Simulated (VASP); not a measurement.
# CoSn: cell size against the level of theory, part 2 of 6

Aim: relax CoSn at several levels and hold each cell against experiment. The start is a computed cell from the Materials Project.

VASP 6.6.1, plane waves and PAW; the level of theory is named at each step.

Still holding for the runs below: The k-mesh is coarse for a metal.

So far. Step 2 (Magnetic start: ferromagnetic): The moments fall under 0.1 μB, and the mesh shows no gap.

**3. Magnetic start: antiferromagnetic within the cell**

This step: LDA, spin-polarised from a ferrimagnetic start; plane waves and PAW (Co, Sn_d) (VASP 6.6.1).

Next, a pattern with opposite moments.

The input, INCAR:

```
SYSTEM = CoSn
PREC = Accurate
ENCUT = 400
EDIFF = 1E-06
NELM = 100
ISMEAR = -1
SIGMA = 0.05
LREAL = .FALSE.
ALGO = Normal
GGA = CA
NBANDS = 47
ISPIN = 2
MAGMOM = 2 -2 2 0 0 0
LASPH = .TRUE.
LMAXMIX = 4
LORBIT = 11
LWAVE = .FALSE.
LCHARG = .FALSE.
KPAR = 8
ISIF = 2
```

The input, POSCAR:

```
CoSn
1.0
    5.2460399276      0.0000000000      0.0000000000
   -2.6230199638      4.5432038466      0.0000000000
    0.0000000000      0.0000000000      4.1875903000
Co Sn
3 3
Direct
    0.0000000000      0.5000000000      0.0000000000
    0.5000000000      0.5000000000      0.0000000000
    0.5000000000      0.0000000000      0.0000000000
    0.6666666700      0.3333333300      0.5000000000
    0.3333333300      0.6666666700      0.5000000000
    0.0000000000      0.0000000000      0.0000000000
```

The input, KPOINTS:

```
Automatic mesh
0
Gamma
5 5 6
0 0 0
```

The projector-augmented-wave data sets are Co and Sn_d (PBE family, release 64).

Run with:

```
mpirun -np 8 vasp_std
```

The program printed:

```text
[banner, memory and clock lines left out]
running    8 mpi-ranks, on    1 nodes
 distrk:  each k-point on    1 cores,    8 groups
 distr:  one band on    1 cores,    1 groups

 POSCAR found type information on POSCAR CoSn
 POSCAR found :  2 types and       6 ions
 [... a notice as in an earlier step ...]

 [... a notice as in an earlier step ...]

 LDA part: xc-table for (Slater(with rela. corr.)+CA(PZ))
 , standard interpolation
 POSCAR, INCAR and KPOINTS ok, starting setup
 FFT: planning ... GRIDC
 FFT: planning ... GRID_SOFT
 FFT: planning ... GRID
 WAVECAR not read
 entering main loop
       N       E                     dE             d eps       ncg     rms          rms(c)
DAV:   1     0.643283153498E+03    0.64328E+03   -0.25996E+04  7002   0.199E+03
DAV:   2     0.604743828278E+02   -0.58281E+03   -0.55947E+03  6768   0.525E+02
DAV:   3    -0.369661924784E+02   -0.97441E+02   -0.94870E+02  7098   0.197E+02
DAV:   4    -0.417175227821E+02   -0.47513E+01   -0.47358E+01  7625   0.505E+01
DAV:   5    -0.418609835487E+02   -0.14346E+00   -0.14345E+00  9375   0.783E+00    0.186E+01
DAV:   6    -0.458252265327E+02   -0.39642E+01   -0.36963E+01  7817   0.602E+01    0.216E+01
DAV:   7    -0.395717540120E+02    0.62535E+01   -0.18310E+01  8085   0.517E+01    0.816E+00
DAV:   8    -0.411210140390E+02   -0.15493E+01   -0.69900E+00  8836   0.363E+01    0.184E+01
DAV:   9    -0.392379143121E+02    0.18831E+01   -0.76797E+00  8433   0.212E+01    0.261E+00
DAV:  10    -0.392219406852E+02    0.15974E-01   -0.34627E-01  7524   0.436E+00    0.108E+00
DAV:  11    -0.392160061255E+02    0.59346E-02   -0.24202E-02  8979   0.121E+00    0.637E-01
DAV:  12    -0.392136539242E+02    0.23522E-02   -0.59723E-03  8624   0.723E-01    0.141E-01
DAV:  13    -0.392136861491E+02   -0.32225E-04   -0.17716E-03  7931   0.362E-01    0.677E-02
DAV:  14    -0.392136791570E+02    0.69921E-05   -0.12131E-04  8881   0.935E-02    0.437E-02
DAV:  15    -0.392136731043E+02    0.60527E-05   -0.27651E-05  8160   0.446E-02    0.190E-02
DAV:  16    -0.392136718216E+02    0.12827E-05   -0.79021E-06  7452   0.266E-02    0.731E-03
DAV:  17    -0.392136716944E+02    0.12717E-06   -0.11421E-06  4379   0.871E-03
   1 F= -.39213672E+02 E0= -.39192549E+02  d E =-.422460E-01  mag=     0.0003
```

The job ended after 24 s (8 MPI ranks of Intel Xeon 6975P-C (Granite Rapids), shared host; peak memory 2.4 GiB).

Parts of OUTCAR (step 3):

```text
The static configuration has the point symmetry D_6h.

 Found     36 irreducible k-points:

   k-points           NKPTS =     36   k-points in BZ     NKDIM =     36   number of bands    NBANDS=     47

   NELECT =      69.0000    total number of electrons

 E-fermi :   9.7918

 spin component 1
 k-point     1 :       0.0000    0.0000    0.0000
  band No.  band energies     occupation
    ...
     30       9.3511      0.99985
     31       9.3539      0.99984
     32       9.3539      0.99984
     33       9.3979      0.99962
     34       9.3980      0.99962
     35      10.2850      0.00005
     36      10.4159      0.00000
     37      11.1924      0.00000
     38      11.1925      0.00000
     39      12.8041      0.00000
    ...

 k-point     2 :       0.2000    0.0000    0.0000
  band No.  band energies     occupation
    ...
     30       9.2407      0.99998
     31       9.3299      0.99990
     32       9.3884      0.99969
     33       9.4648      0.99856
     34       9.6766      0.90931
     35      10.3266      0.00002
     36      10.8484      0.00000
     37      11.4134      0.00000
     38      11.7815      0.00000
     39      13.1392      0.00000
    ...

 k-point     3 :      -0.2000    0.2000    0.0000
  band No.  band energies     occupation
    ...
     30       9.2407      0.99998
     31       9.3299      0.99990
     32       9.3885      0.99969
     33       9.4648      0.99856
     34       9.6765      0.90937
     35      10.3266      0.00002
     36      10.8484      0.00000
     37      11.4134      0.00000
     38      11.7816      0.00000
     39      13.1392      0.00000
    ...

 k-point     4 :       0.4000    0.0000    0.0000
  band No.  band energies     occupation
    ...
     29       8.5502      1.00000
     30       8.9555      1.00000
     31       9.1830      0.99999
     32       9.3858      0.99970
     33       9.3986      0.99962
     34      10.4979      0.00000
     35      10.5055      0.00000
     36      11.3286      0.00000
     37      12.0932      0.00000
     38      12.5436      0.00000
    ...

  Total       -3.6529515     -3.6528215     -3.4629222      0.0001126      0.0000000      0.0000000
  in kB      -58.6403416    -58.6382546    -55.5898269      0.0018074      0.0000000      0.0000000
  external PRESSURE =     -57.6228077 kB  Pullay stress =       0.0000000 kB

 POSITION                                       TOTAL-FORCE (eV/Angst)
 -----------------------------------------------------------------------------------
     -1.31151      2.27160      0.00000         0.000000      0.000000     -0.000000
      1.31151      2.27160      0.00000         0.000000      0.000000     -0.000000
      2.62302      0.00000      0.00000         0.000000      0.000000     -0.000000
      2.62302      1.51440      2.09380        -0.000211      0.000122     -0.000000
     -0.00000      3.02880      2.09380         0.000211     -0.000122      0.000000
      0.00000      0.00000      0.00000         0.000000      0.000000     -0.000000
 -----------------------------------------------------------------------------------
    total drift:                                0.000000      0.000000      0.000000

  FREE ENERGIE OF THE ION-ELECTRON SYSTEM (eV)
  ---------------------------------------------------
  free  energy   TOTEN  =       -39.2136716944 eV

  energy  without entropy=      -39.1714257414  energy(sigma->0) =      -39.19254872

 magnetization (x)
# of ion       s       p       d       tot
------------------------------------------
    1       -0.000   0.000   0.000   0.000
    2        0.000   0.000   0.000   0.000
    3       -0.000   0.000   0.000   0.000
    4       -0.000  -0.000   0.000  -0.000
    5       -0.000  -0.000   0.000  -0.000
    6       -0.000  -0.000  -0.000  -0.000
--------------------------------------------------
tot         -0.000  -0.000   0.000   0.000

[... 8 parts as in an earlier step ...]

[... 9 further parts left out ...]
```

This step gave:

| Property | Result |
| --- | --- |
| SCF cycles | 17 |
| bands | 47 |
| irreducible k-points | 36 |
| symmetry operations | 8 |
| pressure | -5.762 GPa |

The energy lies +0.0 meV an atom from the first pattern, and both runs end without moments, so a difference comes from cell, mesh or thresholds alone. The moments fall under 0.1 μB, and the mesh shows no gap.

**4. Magnetic start: antiferromagnetic, q = (0, 0, 1/2)**

This step: LDA, spin-polarised from an antiferromagnetic start; plane waves and PAW (Co, Sn_d) (VASP 6.6.1).

System of this step: CoSn. It takes space group P6/mmm (No. 191, hexagonal). The conventional cell has a = 5.246 Å, b = 5.246 Å, c = 4.188 Å, α = 90.00°, β = 90.00°, γ = 120.00°. Co has 6 Sn at 2.58 to 2.62 Å and 4 Co at 2.62 Å nearest. Nearest to Sn lie 6 Co at 2.58 Å. Sn has 6 Co at 2.62 Å nearest. Farther neighbours are not listed.

Next, a pattern with opposite moments, which needs a doubled cell; q is given in the reciprocal vectors of the primitive cell.

Edit INCAR of step 3 so:

```diff
@@ -10,5 +10,5 @@
 GGA = CA
-NBANDS = 47
+NBANDS = 91
 ISPIN = 2
-MAGMOM = 2 -2 2 0 0 0
+MAGMOM = 2 -2 2 -2 2 -2 0 0 0 0 0 0
 LASPH = .TRUE.
```

The input, POSCAR:

```
CoSn
1.0
    5.2460399276      0.0000000000      0.0000000000
   -2.6230199638      4.5432038466      0.0000000000
    0.0000000000      0.0000000000      8.3751806000
Co Sn
6 6
Direct
    0.0000000000      0.5000000000      0.0000000000
    0.0000000000      0.5000000000      0.5000000000
    0.5000000000      0.5000000000      0.0000000000
    0.5000000000      0.5000000000      0.5000000000
    0.5000000000      0.0000000000      0.0000000000
    0.5000000000      0.0000000000      0.5000000000
    0.6666666700      0.3333333300      0.2500000000
    0.6666666700      0.3333333300      0.7500000000
    0.3333333300      0.6666666700      0.2500000000
    0.3333333300      0.6666666700      0.7500000000
    0.0000000000      0.0000000000      0.0000000000
    0.0000000000      0.0000000000      0.5000000000
```

The input, KPOINTS:

```
Automatic mesh
0
Gamma
5 5 3
0 0 0
```

Run with:

```
mpirun -np 8 vasp_std
```

The program printed:

```text
[banner, memory and clock lines left out]
running    8 mpi-ranks, on    1 nodes
 distrk:  each k-point on    1 cores,    8 groups
 distr:  one band on    1 cores,    1 groups

 POSCAR found type information on POSCAR CoSn
 POSCAR found :  2 types and      12 ions
 [... a notice as in an earlier step ...]

 [... a notice as in an earlier step ...]

 LDA part: xc-table for (Slater(with rela. corr.)+CA(PZ))
 , standard interpolation
 POSCAR, INCAR and KPOINTS ok, starting setup
 FFT: planning ... GRIDC
 FFT: planning ... GRID_SOFT
 FFT: planning ... GRID
 WAVECAR not read
 entering main loop
       N       E                     dE             d eps       ncg     rms          rms(c)
DAV:   1     0.145803314532E+04    0.14580E+04   -0.49448E+04  3704   0.210E+03
DAV:   2     0.205668235977E+03   -0.12524E+04   -0.12011E+04  3640   0.585E+02
DAV:   3    -0.626009907024E+02   -0.26827E+03   -0.25460E+03  3671   0.235E+02
DAV:   4    -0.828118899520E+02   -0.20211E+02   -0.19842E+02  4041   0.737E+01
DAV:   5    -0.833908565305E+02   -0.57897E+00   -0.57782E+00  4312   0.124E+01    0.262E+01
DAV:   6    -0.905441192506E+02   -0.71533E+01   -0.76404E+01  4192   0.612E+01    0.302E+01
DAV:   7    -0.782827333044E+02    0.12261E+02   -0.49639E+01  4060   0.505E+01    0.933E+00
DAV:   8    -0.783870541709E+02   -0.10432E+00   -0.43329E+00  4406   0.105E+01    0.405E+00
DAV:   9    -0.783963234174E+02   -0.92692E-02   -0.88413E-01  4069   0.685E+00    0.181E+00
DAV:  10    -0.784244290149E+02   -0.28106E-01   -0.15728E-01  4040   0.273E+00    0.826E-01
DAV:  11    -0.784273670477E+02   -0.29380E-02   -0.10420E-02  4232   0.553E-01    0.251E-01
DAV:  12    -0.784272754836E+02    0.91564E-04   -0.38298E-03  4597   0.328E-01    0.114E-01
DAV:  13    -0.784272692799E+02    0.62037E-05   -0.43666E-04  4370   0.136E-01    0.551E-02
DAV:  14    -0.784272696857E+02   -0.40575E-06   -0.46711E-05  4392   0.424E-02    0.184E-02
DAV:  15    -0.784272702781E+02   -0.59240E-06   -0.67402E-06  3770   0.164E-02
   1 F= -.78427270E+02 E0= -.78385048E+02  d E =-.844439E-01  mag=    -0.0000
```

Wall time 38 s (8 MPI ranks); peak memory 2.7 GiB; 4 min of CPU time.

Parts of OUTCAR (step 4):

```text
  LATTYP: Found a hexagonal cell.
 ALAT       =     5.2460399276
 C/A-ratio  =     1.5964767168

The static configuration has the point symmetry D_6h.

 Found     10 irreducible k-points:

   k-points           NKPTS =     10   k-points in BZ     NKDIM =     10   number of bands    NBANDS=     91

   dimension x,y,z NGX =    36 NGY =   36 NGZ =   56
   dimension x,y,z NGXF=    72 NGYF=   72 NGZF=  112

   ENCUT  =  400.0 eV  29.40 Ry    5.42 a.u.   8.55  8.55 13.66*2*pi/ulx,y,z

   NELECT =     138.0000    total number of electrons

 E-fermi :   9.7917

 spin component 1
 k-point     1 :       0.0000    0.0000    0.0000
  band No.  band energies     occupation
    ...
     67       9.3979      0.99962
     68       9.3979      0.99962
     69       9.4024      0.99958
     70       9.4024      0.99958
     71       9.6141      0.97211
     72      10.2847      0.00005
     73      10.2854      0.00005
     74      10.4158      0.00000
     75      11.1033      0.00000
     76      11.1924      0.00000
    ...

 k-point     2 :       0.2000    0.0000    0.0000
  band No.  band energies     occupation
    ...
     66       9.3883      0.99969
     67       9.4646      0.99856
     68       9.5879      0.98330
     69       9.5935      0.98135
     70       9.6765      0.90922
     71       9.9194      0.07210
     72      10.3263      0.00002
     73      10.5493      0.00000
     74      10.8483      0.00000
     75      11.4134      0.00000
    ...

 k-point     3 :       0.4000    0.0000    0.0000
  band No.  band energies     occupation
    ...
     65       9.3723      0.99977
     66       9.3858      0.99970
     67       9.3984      0.99962
     68       9.4273      0.99932
     69       9.6667      0.92409
     70      10.2005      0.00028
     71      10.4978      0.00000
     72      10.5054      0.00000
     73      11.0088      0.00000
     74      11.3285      0.00000
    ...

 k-point     4 :       0.2000    0.2000    0.0000
  band No.  band energies     occupation
    ...
     65       9.3032      0.99994
     66       9.3466      0.99986
     67       9.4834      0.99790
     68       9.5313      0.99456
     69       9.6553      0.93864
     70      10.2754      0.00006
     71      10.3638      0.00001
     72      10.4512      0.00000
     73      10.8558      0.00000
     74      11.4225      0.00000
    ...

  Total       -7.2708861     -7.2708861     -6.8849909      0.0000000      0.0000000     -0.0000000
  in kB      -58.3592800    -58.3592800    -55.2619184      0.0000000      0.0000000     -0.0000000
  external PRESSURE =     -57.3268261 kB  Pullay stress =       0.0000000 kB

  energy-cutoff  :      400.00
  volume of cell :      199.61
      direct lattice vectors                 reciprocal lattice vectors
     5.246039928  0.000000000  0.000000000     0.190619975  0.110054494  0.000000000
    -2.623019964  4.543203847  0.000000000     0.000000000  0.220108988  0.000000000
     0.000000000  0.000000000  8.375180600     0.000000000  0.000000000  0.119400410

 POSITION                                       TOTAL-FORCE (eV/Angst)
 -----------------------------------------------------------------------------------
     -1.31151      2.27160      0.00000         0.000000     -0.000000     -0.000000
     -1.31151      2.27160      4.18759         0.000000     -0.000000     -0.000000
      1.31151      2.27160      0.00000         0.000000     -0.000000     -0.000000
      1.31151      2.27160      4.18759         0.000000     -0.000000     -0.000000
      2.62302      0.00000      0.00000         0.000000     -0.000000     -0.000000
      2.62302      0.00000      4.18759         0.000000     -0.000000     -0.000000
      2.62302      1.51440      2.09380        -0.000000      0.000000      0.000000
      2.62302      1.51440      6.28139        -0.000000      0.000000      0.000000
     -0.00000      3.02880      2.09380         0.000000     -0.000000     -0.000000
     -0.00000      3.02880      6.28139         0.000000     -0.000000     -0.000000
      0.00000      0.00000      0.00000         0.000000     -0.000000     -0.000000
      0.00000      0.00000      4.18759         0.000000     -0.000000     -0.000000
 -----------------------------------------------------------------------------------
    total drift:                                0.000000      0.000000      0.000000

  FREE ENERGIE OF THE ION-ELECTRON SYSTEM (eV)
  ---------------------------------------------------
  free  energy   TOTEN  =       -78.4272702781 eV

  energy  without entropy=      -78.3428264116  energy(sigma->0) =      -78.38504834

 total charge
# of ion       s       p       d       tot
------------------------------------------
    1        0.403   0.470   7.495   8.368
    2        0.403   0.470   7.495   8.368
    3        0.403   0.470   7.495   8.368
    4        0.403   0.470   7.495   8.368
    5        0.403   0.470   7.495   8.368
    6        0.403   0.470   7.495   8.368
    7        1.130   1.274  10.080  12.484
    8        1.130   1.274  10.080  12.484
    9        1.130   1.274  10.080  12.484
   10        1.130   1.274  10.080  12.484
   11        1.160   1.126  10.048  12.335
   12        1.160   1.126  10.048  12.335
--------------------------------------------------
tot          9.257  10.169 105.390 124.816

 magnetization (x)
# of ion       s       p       d       tot
------------------------------------------
    1       -0.000  -0.000  -0.000  -0.000
    2        0.000   0.000   0.000   0.000
    3       -0.000  -0.000  -0.000  -0.000
    4        0.000   0.000   0.000   0.000
    5       -0.000  -0.000  -0.000  -0.000
    6        0.000   0.000   0.000   0.000
    7        0.000   0.000   0.000   0.000
    8        0.000   0.000   0.000   0.000
    9        0.000   0.000   0.000   0.000
   10        0.000   0.000   0.000   0.000
   11        0.000   0.000  -0.000   0.000
   12       -0.000  -0.000   0.000  -0.000
--------------------------------------------------
tot          0.000   0.000   0.000   0.000

[... 1 part as in an earlier step ...]

[... 6 further parts left out ...]
```

At this level the cell is under a tension of 5.7 GPa, so at these settings it is away from equilibrium.

Numbers from this step:

| Property | Result |
| --- | --- |
| SCF cycles | 15 |
| electrons | 138 |
| bands | 91 |
| irreducible k-points | 10 |
| symmetry operations | 24 |
| free energy (TOTEN) | -78.4273 eV |
| energy at zero smearing | -78.3850 eV |
| pressure | -5.733 GPa |

The spin moment in the PAW sphere vanishes on all atoms.

The energy lies +0.0 meV an atom from the first pattern, and both runs end without moments, so a difference comes from cell, mesh or thresholds alone. The moments fall under 0.1 μB, and the mesh shows no gap.

(Continued in part 3 of 6.)

[Lines on the potential files, build, host, timing and source positions are cut from VASP's logs without a mark.]

[Logs are printed without paths, hosts, clocks, repeated set-up lines and the standing remarks that a program may print on its own settings, such as how far it seeks lower states.]

[Hosts, paths, dates, database ids (printed as entryN), source tags and the programs' standing remarks are cut or masked in the printed files.]

[A measured line is paired with the nearest computed mode of its activity, which favours agreement.]

[In band tables of VASP the shares of atoms and orbitals are scaled to a sum of 1 inside the atoms' spheres.]
